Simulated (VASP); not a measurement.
```
CELL_PARAMETERS angstrom
      1.54194    -2.74072     0.00000
      1.54194     2.74072     0.00000
      0.00000     0.00000     3.48581
ATOMIC_POSITIONS crystal
  Zr 0.00000 0.00000 0.00000
  B  0.33333 0.66667 0.50000
  B  0.69583 0.36250 0.50000
```

The base run (VASP): PBE GGA, plane waves, VASP's PBE PAW potentials (set 64). Run with 520 eV cut-off, 10×10×8 Γ-centred mesh, first-order Methfessel-Paxton smearing of 0.10 eV, potentials Zr_sv B.

One setting is varied; ΔE counts from the most expensive setting. The base run took about 40 core-seconds. Times come from single runs on busy shared machines, so they are rough: good to a factor of about 2.

The pressure holds a Pulay error that falls with the cut-off, as the column shows.

```
setting      cost over the base run  electronic steps  ΔE (meV/atom)  pressure (GPa)
-----------  ----------------------  ----------------  -------------  --------------
ENCUT = 250               about 1/3                13           43.2            9.23
ENCUT = 300               about 1/2                12           12.7           11.44
ENCUT = 500    within a factor of 2                12            1.3           13.20
ENCUT = 550    within a factor of 2                12            0.9           13.14
base run                  reference                12            1.2           13.17
ENCUT = 600    within a factor of 2                12            0.5           13.16
ENCUT = 650    within a factor of 2                12            0.2           13.20
ENCUT = 700    within a factor of 2                12            0.0           13.22
```

Left out are runs that failed, have no time on record or changed the cell.

The compound is ZrB2 in the AlB2 type structure. The cell was not relaxed at this level, it is distorted from the ideal structure.
